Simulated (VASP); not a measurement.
Here is the system:

```yaml
crystal:
  lattice:
    - [1.82424, -3.15968, 0.00000]
    - [1.82424, 3.15968, 0.00000]
    - [0.00000, 0.00000, 6.55704]
  atoms:
    - { symbol: Hf, position: [0.00000, 0.00000, 0.00000] }
    - { symbol: S, position: [0.33333, 0.66667, 0.21993] }
    - { symbol: S, position: [0.66667, 0.33333, 0.78007] }
```

Calculation: PBE GGA, VASP's PBE PAW potentials (set 64) (plane waves; VASP). Run with 530 eV cut-off, 6×6×3 Γ-centred mesh, Gaussian smearing of 0.050 eV, potentials Hf_pv S.

Tensors are in the Cartesian frame of the cell as typed. Without a dispersion term in the relaxation, distances and binding between the weakly bound layers, chains or molecules are unreliable, and so is what depends on them.

Question: Give the elastic stiffness tensor with the ions relaxed (GPa, in the frame of the cell).

Answer: 
|  | xx | yy | zz | yz | xz | xy |
|---|---|---|---|---|---|---|
| xx | 125 | 23.0 | 1.2 | 0.2 | 0.0 | 0.0 |
| yy | 23.0 | 125 | 1.2 | -0.2 | 0.0 | 0.0 |
| zz | 1.2 | 1.2 | 5.3 | 0.0 | 0.0 | 0.0 |
| yz | 0.2 | -0.2 | 0.0 | 1.2 | 0.0 | 0.0 |
| xz | 0.0 | 0.0 | 0.0 | 0.0 | 1.2 | 0.2 |
| xy | 0.0 | 0.0 | 0.0 | 0.0 | 0.2 | 50.9 |

Question: Predict the Hill bulk modulus, Hill shear modulus, Young's modulus, Poisson's ratio.

Answer: 
```json
{
 "hill_bulk_modulus": "19.5 GPa",
 "hill_shear_modulus": "14.3 GPa",
 "Young's modulus": "34.4 GPa",
 "Poisson's ratio": "0.206"
}
```

The compound is HfS2 in the 1T layered structure. It was relaxed first, which changed the volume by +13 %.
